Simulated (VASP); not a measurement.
```
MgI2
1.0
    2.00461    -3.47208     0.00000
    2.00461     3.47208     0.00000
    0.00000     0.00000     6.42269
Mg I
1 2
Cartesian
  0.00000   0.00000   0.00000
  2.00461   1.15736   1.66868
  2.00461  -1.15736   4.75402
```

Calculation: PBE GGA, VASP's PBE PAW potentials (set 64) (plane waves; VASP 6.6.1). Settings: 500 eV cut-off, 6×6×4 Γ-centred mesh, Gaussian smearing of 0.050 eV, potentials Mg I.

The starting cell is already compressed: its pressure is about 5 GPa. Energy and stress use the plane-wave basis of the starting cell. Without a dispersion term in the relaxation, distances and binding between the weakly bound layers, chains or molecules are unreliable, and so is what depends on them.

Q: The ions, cell shape and volume at an external pressure of 10.0 GPa are relaxed. Predict the relaxed structure.

A: 
```
MgI2
1.0
    1.94031    -3.36071     0.00000
    1.94031     3.36071     0.00000
    0.00000     0.00000     6.20952
Mg I
1 2
Cartesian
  0.00000   0.00000   0.00000
  1.94031   1.12024   1.66523
  1.94031  -1.12024   4.54429
```
Space group P-3m1 (164), at a tolerance of 0.03 Å.

Q: How do energy and volume change from the first to the last step?

A: The energy (σ→0) changes by +127.2 meV/atom and the volume by -9.4 %, in 10 ionic steps.

The compound is MgI2 in the 1T layered structure. This run relaxes it under an external pressure of 10 GPa. Symmetry was kept, so distortions that lower it aren't found.
